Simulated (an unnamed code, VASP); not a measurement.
# Al14N13 (Al_N) in two plane-wave programs, part 2 of 2

Aim: how closely do two programs agree when they are given the same cell, functional and k mesh? Of the first pair: The structure shown is the start of the unnamed-code relaxation below; VASP solves that cell, so the two are compared at the walk's first step.

VASP 6.6.1 and the unnamed code.

So far. Step 3 (VASP: single point, r2SCAN, start cell, pair 1): The run ends at a pressure of 10.97 GPa, with forces up to 15 eV/Å.

## (6) VASP: single point, r2SCAN, relaxed atoms in a fixed cell, pair 2

Level of this step: r2SCAN, spin-polarised from a ferromagnetic start; plane waves and PAW (Al, N) (VASP).

The same cell, functional and mesh now go to VASP, with its own data sets.

File INCAR:

```
SYSTEM = Al14N13
PREC = Accurate
ENCUT = 580
EDIFF = 1E-06
NELM = 200
ISMEAR = 0
SIGMA = 0.01
LREAL = Auto
ALGO = Normal
METAGGA = R2SCAN
LASPH = .TRUE.
NBANDS = 144
ISPIN = 2
MAGMOM = 0 0 0 0 0 -0 0 -0 -0 0 0 -0 0 -0 0.24 0.04 -0 0.04 -0 0 -0 -0 -0 0.04 -0 -0 -0 0 -0 -0 0 -0 0.01 0.07 0 0.07 0 -0 0.01 0.07 0.01 0.01 0.07 0.01 -0 0 0.07 0 0.07 0.02 -0 0 -0 -0
LORBIT = 11
LWAVE = .FALSE.
LCHARG = .FALSE.
ISIF = 2
ISYM = 0
NUPDOWN = 2
GGA_COMPAT = .FALSE.
LMIXTAU = .TRUE.
NCORE = 2
```

File POSCAR:

```
Al14N13
1.0
    0.0000000000      6.5541898500      6.5541898500
    6.5541898500      0.0000000000      6.5541898500
    6.5541898500      6.5541898500      0.0000000000
Al N
28 26
Direct
    0.9999624458      0.9993907687      0.9993126795
    0.0001749701      0.9995023051      0.3325024317
    0.0006369473      0.9999609256      0.6666006813
    0.0001389682      0.3325530289      0.9995289876
    0.9996195652      0.3325561867      0.3324645880
    0.0015763513      0.3331290979      0.6648737179
    0.0006202463      0.6667020751      0.9998595716
    0.0015220072      0.6649128498      0.3330364463
    0.0009727584      0.6670371406      0.6669952490
    0.3330681034      0.9995530260      0.9996298405
    0.3331554607      0.9989549834      0.3325152246
    0.3338213414      0.0008785443      0.6649441091
    0.3331428462      0.3325973439      0.9990413950
    0.3166223013      0.3153945625      0.3153335849
    0.4124958253      0.4120099640      0.4125192172
    0.3224683844      0.3220543039      0.7091590121
    0.3338333450      0.6650419249      0.0007294205
    0.3224730488      0.7087486554      0.3220457575
    0.3348574335      0.6672880236      0.6671755980
    0.6672492026      0.0000368631      0.9999194640
    0.6655924428      0.0007564615      0.3331226767
    0.6676315994      0.0003246947      0.6670920223
    0.6655934019      0.3332524128      0.0006966302
    0.7095021843      0.3216797353      0.3216613295
    0.6679953007      0.3341187380      0.6671724921
    0.6676801104      0.6671671261      0.0002030544
    0.6679719064      0.6672778064      0.3339972920
    0.6676946048      0.6670086443      0.6669455693
    0.0836861530      0.0832299940      0.0831683158
    0.0836823131      0.0830625227      0.4151957607
    0.0842959407      0.0836383500      0.7496177422
    0.0836751417      0.4152938492      0.0829806534
    0.0722590207      0.4164018176      0.4163235359
    0.0778633741      0.4173843118      0.7558941239
    0.0843108896      0.7497007532      0.0835416533
    0.0778479884      0.7558692954      0.4173330557
    0.0849103996      0.7501153888      0.7500288576
    0.4158260572      0.0831554114      0.0830510500
    0.4171539146      0.0712244161      0.4165012556
    0.4179758937      0.0773532275      0.7559433408
    0.4171342461      0.4166218470      0.0712685858
    0.4189922601      0.4182401922      0.7580385036
    0.4180122710      0.7558748186      0.0773704376
    0.4189367107      0.7579086297      0.4181042430
    0.4180437308      0.7509427867      0.7508260467
    0.7502386248      0.0837298026      0.0836135413
    0.7564670304      0.0771875615      0.4174779164
    0.7507981783      0.0842047562      0.7501044167
    0.7564162686      0.4175388077      0.0772326706
    0.7583993672      0.4181547810      0.4180417293
    0.7516561147      0.4173497442      0.7507411686
    0.7508057603      0.7502140887      0.0840850066
    0.7516101639      0.7507964700      0.4172354149
    0.7513182786      0.7507064690      0.7506624586
```

File KPOINTS:

```
Points of the shifted mesh
1
Reciprocal
 0.2500000000  0.2500000000  0.2500000000 1
```

PAW data sets: Al and N (PBE family, release 64).

Command:

```console
> mpirun -np 8 vasp_std
```

What it wrote:

```text
[banner, memory and clock lines left out]
running    8 mpi-ranks, on    1 nodes
[...]
[... a notice as in an earlier step ...]

 LDA part: xc-table for (None), standard interpolation
 POSCAR, INCAR and KPOINTS ok, starting setup
[...]
entering main loop
       N       E                     dE             d eps       ncg     rms          rms(c)
DAV:   1     0.854918613958E+03    0.85492E+03   -0.10921E+05   576   0.151E+03
DAV:   2    -0.505046023669E+03   -0.13600E+04   -0.12965E+04   712   0.297E+02
DAV:   3    -0.613107965585E+03   -0.10806E+03   -0.10706E+03   672   0.910E+01
DAV:   4    -0.614831017346E+03   -0.17231E+01   -0.17163E+01   680   0.121E+01
[...]
DAV:  19    -0.500072316339E+03   -0.59173E-05   -0.20756E-05   656   0.166E-02    0.913E-03
DAV:  20    -0.500072314537E+03    0.18013E-05   -0.12112E-06   424   0.523E-03    0.622E-03
DAV:  21    -0.500072313603E+03    0.93409E-06   -0.25683E-06   456   0.460E-03
   1 F= -.50007231E+03 E0= -.50007231E+03  d E =-.483478E-18  mag=     2.0000
```

Parts of OUTCAR (step 6):

```text
  FREE ENERGIE OF THE ION-ELECTRON SYSTEM (eV)
  ---------------------------------------------------
  free  energy   TOTEN  =      -500.0723136033 eV

  energy  without entropy=     -500.0723136033  energy(sigma->0) =     -500.07231360

 magnetization (x)
# of ion       s       p       d       tot
------------------------------------------
    1       -0.000   0.000   0.000   0.000
    2       -0.001   0.002   0.000   0.002
    3        0.000   0.000   0.000   0.000
    4       -0.001   0.002   0.000   0.002
    5        0.000   0.001   0.000   0.002
    6       -0.000  -0.001   0.000  -0.001
    7        0.000   0.000   0.000   0.000
    8       -0.000  -0.001   0.000  -0.001
    9       -0.001  -0.001   0.000  -0.002
   10       -0.001   0.002   0.000   0.002
   11        0.000   0.001   0.000   0.001
   12       -0.000  -0.001   0.000  -0.001
   13        0.000   0.001   0.000   0.001
[...]
--------------------------------------------------
tot          0.098   0.895   0.000   0.993
```

The run ends at a pressure of 8.13 GPa, with forces up to 0.034 eV/Å.

## (7) Side by side

What differs besides the data sets and the points named for the pairs above, as far as they apply: site moments are counted in spheres of each program's own size. Total energies have different zeros and are not compared.

The two programs side by side:

```
                             quantity  unnamed  VASP  difference
total moment, fixed by the input (μB)    2.00  2.00        0.00
                  moment on Al15 (μB)    0.24  0.29       -0.05
                  moment on Al24 (μB)    0.04  0.07       -0.04
                  moment on Al18 (μB)    0.04  0.07       -0.04
                  moment on Al16 (μB)    0.04  0.07       -0.04
                   moment on N40 (μB)    0.07  0.07        0.00
                   moment on N43 (μB)    0.07  0.07        0.00
                   moment on N34 (μB)    0.07  0.07        0.00
                   moment on N36 (μB)    0.07  0.07        0.00
```

The largest component of a force difference here is 14 meV/Å.

## (8) Summary of results

```yaml
r_m_s_force_difference_single_point_r2scan_start_cell_pair_1: 0.50 % of the r.m.s. force
difference_in_moment_on_al15_single_point_r2scan_relaxed_atoms_in_a_fixed_cell_pair_2: -0.051 μB
```

**Reading.** The r.m.s. force difference is 0.50 % of the r.m.s. force (single point, r2SCAN, start cell, pair 1), within the 3 % picked in this series as the mark of a large difference. How closely two codes agree says nothing of how well the functional describes the real material.

[Lines on the potential files, build, host, timing and source positions are cut from VASP's logs without a mark.]

[Logs are printed without paths, hosts, clocks, repeated set-up lines and the standing remarks that a program may print on its own settings, such as how far it seeks lower states.]

[Hosts, paths, dates, database ids (printed as entryN), source tags and the programs' standing remarks are cut or masked in the printed files.]

[VASP runs that did not converge can be left out without a line of their own.]
